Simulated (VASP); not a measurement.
A convergence study with VASP on Re (hcp): one setting is varied, all else stays as given below, so the limit is that of these other settings.

```xyz
2
Lattice="1.3800 -2.3902 0.0000 1.3800 2.3902 0.0000 0.0000 0.0000 4.4600" Properties=species:S:1:pos:R:3 pbc="T T T"
Re     1.3800     0.7967     1.1150
Re     1.3800    -0.7967     3.3450
```

All values below come from LDA (Ceperley-Alder, Perdew-Zunger), VASP's LDA PAW potentials (set 64) (plane waves; VASP). The tightest run used: 550 eV cut-off, 13×13×7 Γ-centred mesh, first-order Methfessel-Paxton smearing of 0.10 eV, potentials Re.

**Question.** The settings run are NBANDS = 8; NBANDS = 9; NBANDS = 11; NBANDS = 15; NBANDS = 23; NBANDS = 39; NBANDS = 71; NBANDS = 135. From which on does the energy per atom stay within 0.001 eV/atom of the tightest run?

**Answer.** From NBANDS = 9 on: it is off by 0.0000 there and by no more than 0.001 in any finer run, while NBANDS = 8 is off by 0.0011.
| setting | E (eV/atom) | bands | difference judged (eV/atom) |
|---|---|---|---|
| NBANDS = 8 | -13.7553 | 8 | 0.0011 |
| NBANDS = 9 | -13.7565 | 9 | 0.0000 |
| NBANDS = 11 | -13.7565 | 11 | 0.0000 |
| NBANDS = 15 | -13.7565 | 15 | 0.0000 |
| NBANDS = 23 | -13.7565 | 23 | 0.0000 |
| NBANDS = 39 | -13.7565 | 39 | 0.0000 |
| NBANDS = 71 | -13.7565 | 71 | 0.0000 |
| NBANDS = 135 | -13.7565 | 135 | 0.0000 |

VASP warned of too few bands at NBANDS = 8; NBANDS = 9.

The compound is Re in the hcp structure. The cell was not relaxed at this level.
